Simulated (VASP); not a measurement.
KLaHfS2O2 (an interface model), 7 atoms in the cell. The cell holds a interface, 7 atoms: a = 4.005 Å, b = 4.008 Å, c = 11.713 Å, α = 90.03°, β = 89.88°, γ = 59.97°. The cell was built by a generator and needn't be a form met in nature.

- Program: VASP 6.6.1
- Task: single point
- Functional: PBE
- Potentials or basis: VASP PAW PBE potentials, release 64 (Hf_pv, O, S, La, K_sv)
- Cutoff: 520 eV
- k mesh: 4 × 4 × 2
- Occupations: fermi-dirac, width 0.05 eV
- Spin: no spin polarisation
- Dipole correction: no
- Further INCAR settings: ALGO = Normal; EDIFF = 1e-06; NBANDS = 36

Potentials or basis: VASP PAW PBE potentials, release 64 (Hf_pv, O, S, La, K_sv).

The run is started by

```console
$ cat potpaw_PBE.64/Hf_pv/POTCAR potpaw_PBE.64/O/POTCAR potpaw_PBE.64/S/POTCAR potpaw_PBE.64/La/POTCAR potpaw_PBE.64/K_sv/POTCAR > POTCAR
$ mpirun -np 1 vasp_std > vasp.out
```

Hardware: 1 thread of Intel(R) Xeon(R) Platinum 8488C (Sapphire Rapids) (shared host).

Task: Estimate the wall time of this run.

Result: Run time: 2.2 min on 1 thread of Intel(R) Xeon(R) Platinum 8488C (Sapphire Rapids), on a shared host, peak memory 0.35 GiB. Counts: scf iterations 17, k points 20.
